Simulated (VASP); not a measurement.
Output of a VASP run:

### OSZICAR
```
...
DAV:   6    -0.430629548065E+01    0.48043E+00   -0.22717E+00   504   0.542E+00    0.109E+01
DAV:   7    -0.423524911390E+01    0.71046E-01   -0.29948E-01   520   0.259E+00    0.365E+00
DAV:   8    -0.423272068175E+01    0.25284E-02   -0.71995E-02   560   0.103E+00    0.135E+00
DAV:   9    -0.423345451777E+01   -0.73384E-03   -0.11188E-02   597   0.400E-01    0.369E-01
DAV:  10    -0.423434216129E+01   -0.88764E-03   -0.13665E-03   624   0.155E-01    0.115E-01
DAV:  11    -0.423438986248E+01   -0.47701E-04   -0.43480E-04   520   0.738E-02    0.581E-02
DAV:  12    -0.423459621956E+01   -0.20636E-03   -0.20717E-04   424   0.440E-02    0.302E-02
DAV:  13    -0.423465910469E+01   -0.62885E-04   -0.64203E-05   456   0.242E-02    0.259E-02
DAV:  14    -0.423469558897E+01   -0.36484E-04   -0.31214E-05   360   0.212E-02    0.125E-02
DAV:  15    -0.423473950987E+01   -0.43921E-04   -0.20951E-05   384   0.135E-02    0.774E-03
DAV:  16    -0.423475016595E+01   -0.10656E-04   -0.26206E-06   314   0.540E-03    0.500E-03
DAV:  17    -0.423476693472E+01   -0.16769E-04   -0.36468E-06   311   0.492E-03    0.214E-03
DAV:  18    -0.423477177551E+01   -0.48408E-05   -0.23474E-06   294   0.322E-03
   1 F= -.42347718E+01 E0= -.42349220E+01  d E =-.423477E+01
       N       E                     dE             d eps       ncg     rms          rms(c)
DAV:   1    -0.423494622947E+01   -0.17929E-03   -0.26407E-02   398   0.921E-01    0.428E-02
DAV:   2    -0.423498794928E+01   -0.41720E-04   -0.53064E-04   410   0.133E-01    0.159E-02
DAV:   3    -0.423499226879E+01   -0.43195E-05   -0.43616E-05   500   0.235E-02    0.629E-03
DAV:   4    -0.423499298073E+01   -0.71194E-06   -0.12322E-06   253   0.440E-03
   2 F= -.42349930E+01 E0= -.42351169E+01  d E =-.221205E-03
       N       E                     dE             d eps       ncg     rms          rms(c)
DAV:   1    -0.423520312311E+01   -0.21085E-03   -0.23715E-01   380   0.276E+00    0.131E-01
DAV:   2    -0.423556683326E+01   -0.36371E-03   -0.47699E-03   386   0.399E-01    0.483E-02
DAV:   3    -0.423559775615E+01   -0.30923E-04   -0.40156E-04   629   0.707E-02    0.187E-02
DAV:   4    -0.423559965690E+01   -0.19008E-05   -0.45996E-06   310   0.990E-03
   3 F= -.42355997E+01 E0= -.42356454E+01  d E =-.827881E-03
       N       E                     dE             d eps       ncg     rms          rms(c)
DAV:   1    -0.423503956819E+01    0.55819E-03   -0.94817E-01   380   0.553E+00    0.268E-01
DAV:   2    -0.423647617261E+01   -0.14366E-02   -0.19023E-02   380   0.799E-01    0.956E-02
DAV:   3    -0.423659606074E+01   -0.11989E-03   -0.15851E-03   618   0.141E-01    0.368E-02
DAV:   4    -0.423660770162E+01   -0.11641E-04   -0.24122E-05   447   0.202E-02    0.233E-02
DAV:   5    -0.423660942810E+01   -0.17265E-05   -0.78703E-06   313   0.146E-02
   4 F= -.42366094E+01 E0= -.42365095E+01  d E =-.183765E-02
       N       E                     dE             d eps       ncg     rms          rms(c)
DAV:   1    -0.423163860412E+01    0.49691E-02   -0.37968E+00   380   0.111E+01    0.556E-01
DAV:   2    -0.423730814660E+01   -0.56695E-02   -0.75708E-02   380   0.161E+00    0.187E-01
DAV:   3    -0.423779494071E+01   -0.48679E-03   -0.61452E-03   618   0.278E-01    0.730E-02
DAV:   4    -0.423782039857E+01   -0.25458E-04   -0.92827E-05   509   0.394E-02    0.461E-02
DAV:   5    -0.423783032840E+01   -0.99298E-05   -0.35778E-05   511   0.274E-02
   5 F= -.42378303E+01 E0= -.42374821E+01  d E =-.305855E-02
```

**OUTCAR**
```
------------------------ aborting loop because EDIFF is reached ----------------------------------------
  FORCE on cell =-STRESS in cart. coord.  units (eV):
  Direction    XX          YY          ZZ          XY          YZ          ZX
  --------------------------------------------------------------------------------------
  Total        0.1669247      0.1669247     -0.1196523     -0.0000000      0.0000000     -0.0000000
  in kB        0.6743932      0.6743931     -0.4834079     -0.0000001      0.0000000     -0.0000000
  external PRESSURE =       0.2884595 kB  Pullay stress =       0.0000000 kB
  volume of cell :      396.57
      direct lattice vectors                 reciprocal lattice vectors
     4.256344613  0.000000000  0.000000000     0.234943382  0.135644664  0.000000000
    -2.128172801  3.686102354  0.000000000     0.000000000  0.271289265  0.000000000
     0.000000000  0.000000000 25.276318672     0.000000000  0.000000000  0.039562723
 POSITION                                       TOTAL-FORCE (eV/Angst)
 -----------------------------------------------------------------------------------
     -0.00000      2.45740      9.21330         0.000000     -0.000000      0.010198
      0.00000      0.00000     12.63816        -0.000000      0.000000      0.000000
      2.12817      1.22870     16.06302         0.000000      0.000000     -0.010198
 -----------------------------------------------------------------------------------
    total drift:                                0.000000     -0.000000      0.000000
  FREE ENERGIE OF THE ION-ELECTRON SYSTEM (eV)
  ---------------------------------------------------
  free  energy   TOTEN  =        -4.2378303284 eV

  energy  without entropy=       -4.2367857930  energy(sigma->0) =       -4.23748215

 reached required accuracy - stopping structural energy minimisation
```
(Selected blocks of OUTCAR.)

### POSCAR
```
Sr(111) slab
1
    4.2563446125    -0.0000000000    -0.0000000000
   -2.1281728013     3.6861023536     0.0000000000
    0.0000000000     0.0000000000    25.2763186717
Sr
3
Direct
  0.3333330000   0.6666670000   0.3625080000
  0.0000000000   0.0000000000   0.5000000000
  0.6666670000   0.3333330000   0.6374920000
```

Reconstruct the remaining input files.

This is not unique; one that fits is the input of the run itself, PBE GGA, plane waves, VASP's PBE PAW potentials (set 64).

KPOINTS:
```
Regular mesh
0
G
8 8 1
```

INCAR:
```
SYSTEM  =  Sr(111) slab
PREC  =  Normal; ENCUT  =  400; LREAL  =  F
LASPH  =  T
EDIFF  =  1E-5; NELM  =  100; NELMIN  =  4
ALGO  =  Normal; LMAXMIX  =  4
ISMEAR  =  1; SIGMA  =  0.1
GGA  =  PE
IBRION  =  2; NSW  =  50; ISIF  =  2
EDIFFG  =  -0.03
LWAVE  =  T; LCHARG  =  F
DIPOL  =  0.5 0.5 0.5
LDIPOL  =  T; IDIPOL  =  3
```

POTCAR, in this order: Sr_sv (PBE.64 set). Program: vasp_std.

The cell is a thin slab with vacuum, built from Sr (fcc): (111) face.
